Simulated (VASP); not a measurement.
# TeOs (P4/mmm) in VASP: further runs, part 2 of 2

VASP 6.6.1.

## Step 4: Relaxation of cell and atoms, PBE (species swapped into the VRu type (P4/mmm, No. 123))

INCAR reads:

```
SYSTEM = TeOs
ALGO = Normal
EDIFF = 1E-7
EDIFFG = -0.04
ENCUT = 600
GGA = PE
IBRION = 2
ISIF = 3
ISMEAR = 0
LASPH = .True.
LCHARG = .False.
LREAL = .False.
LWAVE = .False.
NELM = 100
NSW = 90
PREC = Accurate
SIGMA = 0.1
```

KPOINTS reads:

```
k-points
0
Gamma
  6 6 4
  0 0 0
```

POSCAR reads:

```
TeOs
1.0
    3.6111431400      0.0000000000      0.0000000000
    0.0000000000      3.6111431400      0.0000000000
    0.0000000000      0.0000000000      3.7697404900
Te Os
1 1
Direct
    0.5000000000      0.5000000000      0.5000000000
    0.0000000000      0.0000000000      0.0000000000
```

Potentials or basis: VASP PAW PBE potentials, release 64 (Te, Os).

Started as:

```bash
$ cat potpaw_PBE.64/Te/POTCAR potpaw_PBE.64/Os/POTCAR > POTCAR
$ mpirun -np 1 vasp_std > vasp.out
```

OUTCAR:

```text
SYSTEM = TeOs
   EDIFF = 1E-7
   EDIFFG = -0.04
   ENCUT = 600
   GGA = PE
   IBRION = 2
   ISIF = 3
   ISMEAR = 0
   LASPH = .True.
   LREAL = .False.
   NELM = 100
   NSW = 90
   PREC = Accurate

 ion  position               nearest neighbor table
   1  0.500  0.500  0.500-   2 3.17   2 3.17   2 3.17   2 3.17   2 3.17   2 3.17   2 3.17   2 3.17

   2  0.000  0.000  0.000-   1 3.17   1 3.17   1 3.17   1 3.17   1 3.17   1 3.17   1 3.17   1 3.17

  LATTYP: Found a simple tetragonal cell.
 ALAT       =     3.6111431400
 C/A-ratio  =     1.0439188766

  Lattice vectors:

 A1 = (   3.6111431400,   0.0000000000,   0.0000000000)
 A2 = (   0.0000000000,   3.6111431400,   0.0000000000)
 A3 = (   0.0000000000,   0.0000000000,   3.7697404900)

Analysis of symmetry for initial positions (statically):
=====================================================================
 Subroutine PRICEL returns:
 Original cell was already a primitive cell.

 Routine SETGRP: Setting up the symmetry group for a
 simple tetragonal supercell.

 Subroutine GETGRP returns: Found 16 space group operations
 (whereof 16 operations were pure point group operations)
 out of a pool of 16 trial point group operations.

The static configuration has the point symmetry D_4h.

Analysis of symmetry for dynamics (positions and initial velocities):
=====================================================================
 Subroutine PRICEL returns:
 Original cell was already a primitive cell.

 Routine SETGRP: Setting up the symmetry group for a
 simple tetragonal supercell.

 Subroutine GETGRP returns: Found 16 space group operations
 (whereof 16 operations were pure point group operations)
 out of a pool of 16 trial point group operations.

The dynamic configuration has the point symmetry D_4h.

 Subroutine INISYM returns: Found 16 space group operations
 (whereof 16 operations are pure point group operations),
 and found     1 'primitive' translations

----------------------------------------------------------------------------------------

                                     Primitive cell

  volume of cell :      49.1588

  direct lattice vectors                    reciprocal lattice vectors
     3.611143140  0.000000000  0.000000000     0.276920621  0.000000000  0.000000000
     0.000000000  3.611143140  0.000000000     0.000000000  0.276920621  0.000000000
     0.000000000  0.000000000  3.769740490     0.000000000  0.000000000  0.265270249

  length of vectors
     3.611143140  3.611143140  3.769740490     0.276920621  0.276920621  0.265270249

  position of ions in fractional coordinates (direct lattice)
     0.500000000  0.500000000  0.500000000
     0.000000000  0.000000000  0.000000000

  ion indices of the primitive-cell ions
   primitive index   ion index
                 1           1
                 2           2

----------------------------------------------------------------------------------------

 KPOINTS: k-points

Automatic generation of k-mesh.
 Grid dimensions read from file:
 generate k-points for:    6    6    4

 Generating k-lattice:

  Cartesian coordinates                     Fractional coordinates (reciprocal lattice)
     0.046153437  0.000000000  0.000000000     0.166666667  0.000000000  0.000000000
     0.000000000  0.046153437  0.000000000     0.000000000  0.166666667  0.000000000
     0.000000000  0.000000000  0.066317562     0.000000000  0.000000000  0.250000000

  Length of vectors
     0.046153437  0.046153437  0.066317562

  Shift w.r.t. Gamma in fractional coordinates (k-lattice)
     0.000000000  0.000000000  0.000000000

 Subroutine IBZKPT returns following result:
 ===========================================

 Found     30 irreducible k-points:

 Following reciprocal coordinates:
            Coordinates               Weight
  0.000000  0.000000  0.000000      1.000000
  0.166667  0.000000  0.000000      4.000000
  0.333333  0.000000  0.000000      4.000000
  0.500000  0.000000  0.000000      2.000000
  0.166667  0.166667  0.000000      4.000000
  0.333333  0.166667  0.000000      8.000000
[... 16 lines left out ...]
  0.333333  0.000000  0.500000      4.000000
  0.500000  0.000000  0.500000      2.000000
 [... further k-points ...]
   k-points           NKPTS =     30   k-points in BZ     NKDIM =     30   number of bands    NBANDS=     11
   number of dos      NEDOS =    301   number of ions     NIONS =      2
   total plane-waves  NPLWV =  27000
   dimension x,y,z NGX =    30 NGY =   30 NGZ =   30
   dimension x,y,z NGXF=    60 NGYF=   60 NGZF=   60
   ions per type =               1   1
   NGX,Y,Z   is equivalent  to a cutoff of  13.81, 13.81, 13.23 a.u.
   NGXF,Y,Z  is equivalent  to a cutoff of  27.62, 27.62, 26.46 a.u.
 SYSTEM =  TeOs
   PREC   = accura    normal or accurate (medium, high low for compatibility)
   ISTART =      0    job   : 0-new  1-cont  2-samecut
   ICHARG =      2    charge: 1-file 2-atom 10-const
   ISPIN  =      1    spin polarized calculation?
   LNONCOLLINEAR =      F non collinear calculations
   LSORBIT =      F    spin-orbit coupling
   LASPH  =      T    aspherical Exc in radial PAW
   ENCUT  =  600.0 eV  44.10 Ry    6.64 a.u.   7.21  7.21  7.53*2*pi/ulx,y,z
   NELM   =    100;   NELMIN=  2; NELMDL= -5     # of ELM steps
   EDIFF  = 0.1E-06   stopping-criterion for ELM
   LREAL  =      F    real-space projection
   EDIFFG = -.4E-01   stopping-criterion for IOM
   NSW    =     90    number of steps for IOM
   IBRION =      2    ionic relax: 0-MD 1-quasi-New 2-CG
   NFREE  =      1    steps in history (QN), initial steepest desc. (CG)
   ISIF   =      3    stress and relaxation
   ISYM   =      2    0-nonsym 1-usesym 2-fastsym
   POTIM  = 0.5000    time-step for ionic-motion
   TEBEG  =    0.0;   TEEND  =   0.0 temperature during run
   PSTRESS=    0.0 pullay stress
   NELECT =      14.0000    total number of electrons
   NUPDOWN=      -1.0000    fix difference up-down
   EMIN   =  10.00;   EMAX   =-10.00  energy-range for DOS
   EFERMI =   0.00;   METHOD = LEGACY
   ISMEAR =     0;   SIGMA  =   0.10  broadening in eV -4-tet -1-fermi 0-gaus
   EFERMI_NEDOS =   21; number of points for ismear=-14 and -15
   IALGO  =     38    algorithm
   IMIX   =      4    mixing-type and parameters
     AMIX     =   0.40;   BMIX     =  1.00
     AMIX_MAG =   1.60;   BMIX_MAG =  1.00
  volume/ion in A,a.u.               =      24.58       165.87
  Fermi-wavevector in a.u.,A,eV,Ry     =   1.077086  2.035398 15.784325  1.160115
  Thomas-Fermi vector in A             =   2.212989
   LORBIT       =      0    0 simple, 1 ext, 2 COOP (PROOUT), +10 PAW based schemes
   GGA     = PE    functional components
   LHFCALC =     F    Hartree Fock is set to
   AEXX    =    0.0000 exact exchange contribution
   IVDW    =     0    specifies the selected vdW correction
   LEPSILON=     F    determine dielectric tensor
   LRPA    =     F    only Hartree local field effects (RPA)
 conjugate gradient relaxation of ions
 non-spin polarized calculation
 Gauss-broadening in eV      SIGMA  =   0.10
  energy-cutoff  :      600.00
  volume of cell :       49.16
 maximum number of plane-waves:      1655
 NGX is ok and might be reduce to    30
   NGX = 15   NGY = 15   NGZ = 15

--------------------------------------- Ionic step        1  -------------------------------------------

 number of electron      14.0000000 magnetization

 Free energy of the ion-electron system (eV)
  ---------------------------------------------------
  ext. energy  EPLUGINS =         0.00000000
  ---------------------------------------------------
  free energy    TOTEN  =       -11.26247989 eV

  energy without entropy =      -11.24722202  energy(sigma->0) =      -11.25485095

 E-fermi :   6.5985     XC(G=0): -10.8519

 val. band max:        6.5848633609   @ k =   0.1667   0.0000   0.2500
 cond. band min:       6.6216297999   @ k =   0.3333   0.0000   0.5000
 fundamental gap:      0.0367664390
 Fermi energy:         6.5985171235

 k-point     1 :       0.0000    0.0000    0.0000
  band No.  band energies     occupation
      1      -6.3587      2.00000
      2       4.2333      2.00000
      3       4.2426      2.00000
      4       5.1846      2.00000
      5       5.8318      2.00000
      6       5.8318      2.00000
      7       6.0335      2.00000
      8       6.0335      2.00000
      9       6.1669      2.00000
     10       6.6332      0.62369
     11      13.7522      0.00000
[... 463 lines left out ...]
  energy  without entropy=      -12.4381070104  energy(sigma->0) =      -12.44400625

--------------------------------------- Ionic step        5  -------------------------------------------

 number of electron      14.0000000 magnetization

 Free energy of the ion-electron system (eV)
  ---------------------------------------------------
  ext. energy  EPLUGINS =         0.00000000
  ---------------------------------------------------
  free energy    TOTEN  =       -12.45127591 eV

  energy without entropy =      -12.43994485  energy(sigma->0) =      -12.44561038

 E-fermi :  10.7411     XC(G=0): -12.2715

 val. band max:       10.7363065404   @ k =   0.3333   0.0000   0.2500
 cond. band min:      10.7824587977   @ k =   0.3333   0.1667   0.5000
 fundamental gap:      0.0461522573
 Fermi energy:        10.7410851208

 k-point     1 :       0.0000    0.0000    0.0000
  band No.  band energies     occupation
      1      -4.6473      2.00000
      2       6.6633      2.00000
      3       6.6660      2.00000
      4       8.8924      2.00000
      5       9.6265      2.00000
      6       9.6265      2.00000
      7       9.6332      2.00000
      8       9.6332      2.00000
      9       9.8012      2.00000
     10      12.5598      0.00000
     11      18.4042      0.00000
[... 351 lines left out ...]
  FREE ENERGIE OF THE ION-ELECTRON SYSTEM (eV)
  ---------------------------------------------------
  free  energy   TOTEN  =       -12.4512759135 eV

  energy  without entropy=      -12.4399448478  energy(sigma->0) =      -12.44561038

 reached required accuracy - stopping structural energy minimisation
```

CONTCAR:

```text
TeOs
   1.00000000000000
     3.2924748273954552    0.0000000000000000    0.0000000000000000
     0.0000000000000000    3.2924748273954552    0.0000000000000000
    -0.0000000000000000    0.0000000000000000    3.4086149563130235
  Te              Os
     1     1
Direct
     0.5000000000000000    0.5000000000000000    0.5000000000000000
     0.0000000000000000    0.0000000000000000    0.0000000000000000

  0.00000000E+00  0.00000000E+00  0.00000000E+00
  0.00000000E+00  0.00000000E+00  0.00000000E+00
```

Run time: 40 s. Hardware: 1 thread of AMD EPYC 9R45 (Zen 5), shared host; peak memory 0.16 GiB.

What came out:

```yaml
Free_energy: -12.4513 eV
Relaxed_volume: 18.48 Å³/atom
Relaxed_cell: a = 3.292 Å, b = 3.292 Å, c = 3.409 Å, α = 90.00°, β = 90.00°, γ = 90.00°
Space_group_after_relaxing_to_0.05_Å: P4/mmm (No. 123)
Energy_gained_by_relaxing: 594.4 meV/atom
Ionic_steps: 5
Pressure_after_relaxing: -0.1 GPa
Band_gap_on_the_k_mesh: none (metal or under the smearing width)
```

Stress tensor (GPa, compression positive):
```
-0.24  0.00  0.00
 0.00 -0.24  0.00
 0.00  0.00  0.25
```

Step by step:
| step | energy change (eV) | largest force (eV/Å) | pressure (GPa) | volume (Å³) |
| --- | --- | --- | --- | --- |
| 1 | 0.0000 | 0.0000 | -23.53 | 49.16 |
| 2 | 1.0531 | 0.0000 | 103.57 | 27.69 |
| 3 | -1.1806 | 0.0000 | -3.33 | 37.71 |
| 4 | -1.1874 | 0.0000 | -1.35 | 37.25 |
| 5 | -1.1888 | 0.0000 | -0.08 | 36.95 |

Final structure:
```xyz
2
Lattice="3.2925 0.0000 0.0000 0.0000 3.2925 0.0000 0.0000 0.0000 3.4086" Properties=species:S:1:pos:R:3 pbc="T T T"
Te    1.6462    1.6462    1.7043
Os    0.0000    0.0000    0.0000
```

Levels at points of the mesh, in eV from the Fermi level:
```tsv
k point	band 4	band 5	band 6	band 7	band 8	band 9	band 10	band 11
(0.00, 0.00, 0.00)	-1.85	-1.11	-1.11	-1.11	-1.11	-0.94	1.82	7.66
(0.50, 0.00, 0.00)	-3.67	-3.47	-1.00	0.23	3.96	4.07	4.63	5.46
(0.50, 0.50, 0.00)	-4.31	-2.34	-2.34	-0.49	0.29	0.71	1.53	8.02
(0.00, 0.00, 0.50)	-3.74	-3.60	-0.88	-0.22	4.11	4.11	4.87	5.47
(0.50, 0.00, 0.50)	-4.50	-2.13	-2.04	-0.22	0.08	1.15	1.21	8.48
(0.50, 0.50, 0.50)	-7.14	0.16	0.36	1.03	1.10	1.10	3.11	3.12
```

Caveat: the k mesh is coarse (spacing up to 0.42 Å⁻¹), so the values aren't converged; the volume moved by over 15 % at a fixed basis, so the end points are rough.

## Step 5: Summary

```csv
task,cell,k mesh,cutoff (eV),smearing,mesh quality,gap on the mesh (eV),pressure (GPa)
single point,cell x4,6 × 4 × 4,520,gaussian 0.2 eV,not flagged,none,0.0
single point,"species swapped into the VRu type (P4/mmm, No. 123)",6 × 6 × 4,520,gaussian 0.1 eV,coarse,none,0.0
relaxation of cell and atoms,"relaxed from: species swapped into the VRu type (P4/mmm, No. 123)",6 × 6 × 4,600,gaussian 0.1 eV,coarse,none,-0.1
```

Alike in all rows: level PBE; potentials or basis VASP PAW PBE potentials, release 64 (Te, Os); no spin polarisation.

Caveats: some runs use coarse meshes; the volume moved by over 15 % at a fixed basis, so the end points are rough (some runs).

Total energies depend on the potentials used, so only differences within one code and one set of settings carry meaning.
